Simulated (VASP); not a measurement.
Data:

```
PbTe
1.0
    0.00000     3.26768     3.26768
    3.26768     0.00000     3.26768
    3.26768     3.26768     0.00000
Te Pb
1 1
Direct
  0.50000   0.50000   0.50000
  0.00000   0.00000   0.00000
```

All values below come from r2SCAN meta-GGA, VASP's PBE PAW potentials (set 64) (plane waves; VASP 6.6.1). Numerical set-up: 480 eV cut-off, 8×8×8 Γ-centred mesh, Gaussian smearing of 0.050 eV, potentials Te Pb_d.

Stress in GPa, positive for a compressed cell; the cube axes lie along x, y and z, and the ions stay on their sites.

| strain | σxx | σyy | σzz |
|---|---|---|---|
| none | 0.00 | 0.00 | 0.00 |
| εxx = +0.5 %, εyy = +0.5 % | -0.59 | -0.59 | -0.07 |
| εxx = -0.5 %, εyy = -0.5 % | 0.62 | 0.62 | 0.06 |
| εxx = +1.0 %, εyy = +1.0 % | -1.18 | -1.18 | -0.19 |
| εxx = -1.0 %, εyy = -1.0 % | 1.29 | 1.29 | 0.12 |
| εxx = -1.5 %, εyy = -1.5 % | 1.99 | 1.99 | 0.17 |

Q: Fit C11 and C12 to these rows, and predict the stress for εxx = -2.0 %, εyy = -2.0 %.

A: Least squares on Δσ_i = −C11 ε_i − C12 (ε_j + ε_k) over all components shown gives C11 = 121 GPa and C12 = 7 GPa, and so σxx, σyy, σzz = 2.55, 2.55, 0.27 GPa. The run gave 2.79, 2.79, 0.26 GPa; the difference holds the non-linear terms and numerical noise.

Left out are shears, moved atoms, failed runs and, from the fit, strains over 2.5 %.

The compound is PbTe in the rock salt structure.
